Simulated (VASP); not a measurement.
# H in VASP: a series of runs, part 2 of 3

VASP 6.6.1. Earlier steps stand in the parts before.

### 3 Single point, r2SCAN+D3(BJ)

The input, POSCAR:

```
H
1.0
    6.4150690000      0.0000000000      0.0000000000
    0.0000000000      6.4150690000      0.0000000000
    0.0000000000      0.0000000000      6.4150690000
H
16
Direct
    0.3549611080      0.4534479676      0.4840633826
    0.3912038982      0.3969248031      0.5784661085
    0.0349957265      0.8711207939      0.9050721044
    0.0466090076      0.9377139981      0.8055408289
    0.5530415963      0.8293597466      0.5107193703
    0.5396044844      0.7453855913      0.5852470176
    0.4394029121      0.5366738846      0.1011836350
    0.5257153119      0.5715760813      0.0337174861
    0.4146331084      0.1900525154      0.1225084251
    0.3862779964      0.0932491919      0.0697888051
    0.9869106630      0.6235162864      0.1899589856
    0.9538478853      0.5970161817      0.2922649780
    0.7401791002      0.2204496943      0.3708455825
    0.8245585511      0.2038949230      0.4510006050
    0.7861645759      0.3581722971      0.8544880811
    0.8305912220      0.2833017073      0.9321333878
```

The input, INCAR.step1:

```
SYSTEM = H
  PREC = Accurate
  ENCUT = 520
  ISMEAR = -1
  SIGMA = 0.02
  LREAL = Auto
  LASPH = .True.
  NELM = 100
  NBANDS = 22
  GGA = PE
  ALGO = Normal
  EDIFF = 1E-4
  LWAVE = .True.
  LCHARG = .False.
```

The input, INCAR.step2:

```
SYSTEM = H
  PREC = Accurate
  ENCUT = 520
  EDIFF = 1E-7
  ISMEAR = -1
  SIGMA = 0.02
  LREAL = Auto
  LASPH = .True.
  NELM = 100
  ALGO = Normal
  ISIF = 2
  LWAVE = .False.
  LCHARG = .False.
  METAGGA = R2SCAN
  LMIXTAU = .True.
  IVDW = 12
  VDW_S6 = 1.0
  VDW_S8 = 0.78981345
  VDW_A1 = 0.49484001
  VDW_A2 = 5.73083694
  NBANDS = 22
  ISTART = 1
```

The input, KPOINTS:

```
regular mesh
0
Gamma
  1 1 1
  0 0 0
```

Potentials or basis: VASP PAW PBE potentials, release 64 (H).

Launch:

```bash
> cat potpaw_PBE.64/H/POTCAR > POTCAR
> cp INCAR.step1 INCAR
> mpirun -np 1 vasp_gam > vasp.out
> cp INCAR.step2 INCAR
> mpirun -np 1 vasp_gam > vasp.out
```

OUTCAR:

```text
SYSTEM = H
   PREC = Accurate
   ENCUT = 520
   EDIFF = 1E-7
   ISMEAR = -1
   LREAL = Auto
   LASPH = .True.
   NELM = 100
   ISIF = 2
   METAGGA = R2SCAN
   IVDW = 12
   ISTART = 1
 IVDW          = 12

 ion  position               nearest neighbor table
   1  0.355  0.453  0.484-   2 0.74
   2  0.391  0.397  0.578-   1 0.74
   3  0.035  0.871  0.905-   4 0.77
   4  0.047  0.938  0.806-   3 0.77
   5  0.553  0.829  0.511-   6 0.73
   6  0.540  0.745  0.585-   5 0.73
[... 8 lines left out ...]
  15  0.786  0.358  0.854-  16 0.75
  16  0.831  0.283  0.932-  15 0.75

  LATTYP: Found a simple cubic cell.
 ALAT       =     6.4150690000

  Lattice vectors:

 A1 = (   6.4150690000,   0.0000000000,   0.0000000000)
 A2 = (   0.0000000000,   6.4150690000,   0.0000000000)
 A3 = (   0.0000000000,   0.0000000000,   6.4150690000)

Analysis of symmetry for initial positions (statically):
=====================================================================
 Subroutine PRICEL returns:
 Original cell was already a primitive cell.

 Routine SETGRP: Setting up the symmetry group for a
 simple cubic supercell.

 Subroutine GETGRP returns: Found  1 space group operations
 (whereof  1 operations were pure point group operations)
 out of a pool of 48 trial point group operations.

The static configuration has the point symmetry C_1 .

Analysis of symmetry for dynamics (positions and initial velocities):
=====================================================================
 Subroutine PRICEL returns:
 Original cell was already a primitive cell.

 Routine SETGRP: Setting up the symmetry group for a
 simple cubic supercell.

 Subroutine GETGRP returns: Found  1 space group operations
 (whereof  1 operations were pure point group operations)
 out of a pool of 48 trial point group operations.

The dynamic configuration has the point symmetry C_1 .

 Subroutine INISYM returns: Found  1 space group operations
 (whereof  1 operations are pure point group operations),
 and found     1 'primitive' translations

----------------------------------------------------------------------------------------

                                     Primitive cell

  volume of cell :     264.0000

  direct lattice vectors                    reciprocal lattice vectors
     6.415069000  0.000000000  0.000000000     0.155882969  0.000000000  0.000000000
     0.000000000  6.415069000  0.000000000     0.000000000  0.155882969  0.000000000
     0.000000000  0.000000000  6.415069000     0.000000000  0.000000000  0.155882969

  length of vectors
     6.415069000  6.415069000  6.415069000     0.155882969  0.155882969  0.155882969

  position of ions in fractional coordinates (direct lattice)
     0.354961108  0.453447968  0.484063383
     0.391203898  0.396924803  0.578466109
     0.034995727  0.871120794  0.905072104
     0.046609008  0.937713998  0.805540829
     0.553041596  0.829359747  0.510719370
     0.539604484  0.745385591  0.585247018
[... 8 lines left out ...]
     0.786164576  0.358172297  0.854488081
     0.830591222  0.283301707  0.932133388

  ion indices of the primitive-cell ions
   primitive index   ion index
                 1           1
                 2           2
                 3           3
                 4           4
                 5           5
                 6           6
[... 8 lines left out ...]
                15          15
                16          16

----------------------------------------------------------------------------------------

 KPOINTS: regular mesh

Automatic generation of k-mesh.
 Grid dimensions read from file:
 generate k-points for:    1    1    1

 Generating k-lattice:

  Cartesian coordinates                     Fractional coordinates (reciprocal lattice)
     0.155882969  0.000000000  0.000000000     1.000000000  0.000000000  0.000000000
     0.000000000  0.155882969  0.000000000     0.000000000  1.000000000  0.000000000
     0.000000000  0.000000000  0.155882969     0.000000000  0.000000000  1.000000000

  Length of vectors
     0.155882969  0.155882969  0.155882969

  Shift w.r.t. Gamma in fractional coordinates (k-lattice)
     0.000000000  0.000000000  0.000000000

 Subroutine IBZKPT returns following result:
 ===========================================

 Found      1 irreducible k-points:

 Following reciprocal coordinates:
            Coordinates               Weight
  0.000000  0.000000  0.000000      1.000000
   k-points           NKPTS =      1   k-points in BZ     NKDIM =      1   number of bands    NBANDS=     22
   number of dos      NEDOS =    301   number of ions     NIONS =     16
   total plane-waves  NPLWV = 110592
   dimension x,y,z NGX =    48 NGY =   48 NGZ =   48
   dimension x,y,z NGXF=    96 NGYF=   96 NGZF=   96
   ions per type =              16
   NGX,Y,Z   is equivalent  to a cutoff of  12.44, 12.44, 12.44 a.u.
   NGXF,Y,Z  is equivalent  to a cutoff of  24.88, 24.88, 24.88 a.u.
 SYSTEM =  H
   PREC   = accura    normal or accurate (medium, high low for compatibility)
   ISTART =      1    job   : 0-new  1-cont  2-samecut
   ICHARG =      0    charge: 1-file 2-atom 10-const
   ISPIN  =      1    spin polarized calculation?
   LNONCOLLINEAR =      F non collinear calculations
   LSORBIT =      F    spin-orbit coupling
   LASPH  =      T    aspherical Exc in radial PAW
   ENCUT  =  520.0 eV  38.22 Ry    6.18 a.u.  11.93 11.93 11.93*2*pi/ulx,y,z
   NELM   =    100;   NELMIN=  2; NELMDL=  0     # of ELM steps
   EDIFF  = 0.1E-06   stopping-criterion for ELM
   LREAL  =      T    real-space projection
   EDIFFG = 0.1E-05   stopping-criterion for IOM
   NSW    =      0    number of steps for IOM
   IBRION =     -1    ionic relax: 0-MD 1-quasi-New 2-CG
   NFREE  =      0    steps in history (QN), initial steepest desc. (CG)
   ISIF   =      2    stress and relaxation
   ISYM   =      2    0-nonsym 1-usesym 2-fastsym
   POTIM  = 0.5000    time-step for ionic-motion
   TEBEG  =    0.0;   TEEND  =   0.0 temperature during run
   PSTRESS=    0.0 pullay stress
   NELECT =      16.0000    total number of electrons
   NUPDOWN=      -1.0000    fix difference up-down
   EMIN   =  10.00;   EMAX   =-10.00  energy-range for DOS
   EFERMI =   0.00;   METHOD = LEGACY
   ISMEAR =    -1;   SIGMA  =   0.02  broadening in eV -4-tet -1-fermi 0-gaus
   EFERMI_NEDOS =   21; number of points for ismear=-14 and -15
   IALGO  =     38    algorithm
   IMIX   =      4    mixing-type and parameters
     AMIX     =   0.40;   BMIX     =  1.00
     AMIX_MAG =   1.60;   BMIX_MAG =  1.00
  volume/ion in A,a.u.               =      16.50       111.35
  Fermi-wavevector in a.u.,A,eV,Ry     =   0.643053  1.215194  5.626244  0.413517
  Thomas-Fermi vector in A             =   1.709926
   LORBIT       =      0    0 simple, 1 ext, 2 COOP (PROOUT), +10 PAW based schemes
   METAGGA = R2SCAN    functional components
   LHFCALC =     F    Hartree Fock is set to
   AEXX    =    0.0000 exact exchange contribution
   IVDW    =    12    specifies the selected vdW correction
   LEPSILON=     F    determine dielectric tensor
   LRPA    =     F    only Hartree local field effects (RPA)
 non-spin polarized calculation
  energy-cutoff  :      520.00
  volume of cell :      264.00
 maximum number of plane-waves:      3562
 NGX is ok and might be reduce to    48
   NGX = 23   NGY = 23   NGZ = 23

 number of electron      16.0000001 magnetization

 Free energy of the ion-electron system (eV)
  ---------------------------------------------------
  ext. energy  EPLUGINS =         0.00000000
  ---------------------------------------------------
  free energy    TOTEN  =       -54.95612469 eV

  energy without entropy =      -54.95612469  energy(sigma->0) =      -54.95612469

 E-fermi :  -8.8123     XC(G=0):  -4.1279

 val. band max:       -9.2998196597   @ k =   0.0000   0.0000   0.0000
 cond. band min:       0.8282995771   @ k =   0.0000   0.0000   0.0000
 fundamental gap:     10.1281192368
 Fermi energy:        -8.8123002816

 k-point     1 :       0.0000    0.0000    0.0000
  band No.  band energies     occupation
      1     -10.9632      2.00000
      2     -10.1582      2.00000
      3     -10.0668      2.00000
      4      -9.7996      2.00000
      5      -9.7286      2.00000
      6      -9.6437      2.00000
[... 12 lines left out ...]
     19       4.5814      0.00000
     20       4.7347      0.00000
 [bands above 20 left out]

------------------------ aborting loop because EDIFF is reached ----------------------------------------

 Edisp (eV)   -0.10752

 E8    (eV) :    -0.0132

  FORCE on cell =-STRESS in cart. coord.  units (eV):
  Direction    XX          YY          ZZ          XY          YZ          ZX
  --------------------------------------------------------------------------------------
  -------------------------------------------------------------------------------------
  Total       0.04806     0.97622     0.41452     0.38833     0.31621    -0.54464
  in kB       0.29170     5.92455     2.51567     2.35674     1.91906    -3.30536
  external pressure =        2.91 kB  Pullay stress =        0.00 kB

 VOLUME and BASIS-vectors are now :
 -----------------------------------------------------------------------------
  energy-cutoff  :      520.00
  volume of cell :      264.00
      direct lattice vectors                 reciprocal lattice vectors
     6.415069000  0.000000000  0.000000000     0.155882969  0.000000000  0.000000000
     0.000000000  6.415069000  0.000000000     0.000000000  0.155882969  0.000000000
     0.000000000  0.000000000  6.415069000     0.000000000  0.000000000  0.155882969

 POSITION                                       TOTAL-FORCE (eV/Angst)
 -----------------------------------------------------------------------------------
      2.27710      2.90890      3.10530        -0.010267     -0.108446      0.129417
      2.50960      2.54630      3.71090        -0.088508     -0.003712     -0.109168
      0.22450      5.58830      5.80610         0.107010      0.561157     -0.841532
      0.29900      6.01550      5.16760        -0.087879     -0.564896      0.818513
      3.54780      5.32040      3.27630         0.108272      0.472701     -0.362939
      3.46160      4.78170      3.75440        -0.042692     -0.354573      0.370479
[... 8 lines left out ...]
      5.04330      2.29770      5.48160         0.124616     -0.192572      0.189831
      5.32830      1.81740      5.97970        -0.106311      0.202968     -0.226274
 -----------------------------------------------------------------------------------
    total drift:                               -0.000254     -0.000235      0.000476

  FREE ENERGIE OF THE ION-ELECTRON SYSTEM (eV)
  ---------------------------------------------------
  free  energy   TOTEN  =       -55.0636445661 eV

  energy  without entropy=      -55.0636445661  energy(sigma->0) =      -55.06364457
```

Wall time 81 s (1 thread of Intel Xeon Platinum 8259CL at 2.50GHz (Skylake/Cascade Lake), shared host); peak memory 0.32 GiB.

Results:

```yaml
Free_energy: -55.0636 eV
Pressure: 0.3 GPa
Largest_force: 1.224 eV/Å
Band_gap_on_the_k_mesh: 10.13 eV, direct
Dispersion_energy_per_atom: -0.007 eV
```

Forces on the atoms (eV/Å):
```
H   -0.010 -0.108  0.129
H   -0.089 -0.004 -0.109
H    0.107  0.561 -0.842
H   -0.088 -0.565  0.819
H    0.108  0.473 -0.363
H   -0.043 -0.355  0.370
H   -0.032  0.067  0.001
H    0.036  0.046 -0.004
H    0.081  0.251  0.176
H   -0.112 -0.341 -0.160
H    0.376  0.287 -1.115
H   -0.357 -0.282  1.136
H    0.349 -0.080  0.341
H   -0.345  0.040 -0.344
H    0.125 -0.193  0.190
H   -0.106  0.203 -0.226
```

Caveat: the PAW data sets were made with another functional, which shifts forces and pressure a little. r2SCAN opens gaps a little over a GGA but as a rule still falls short of measured ones.

[end of part 2 of 3]
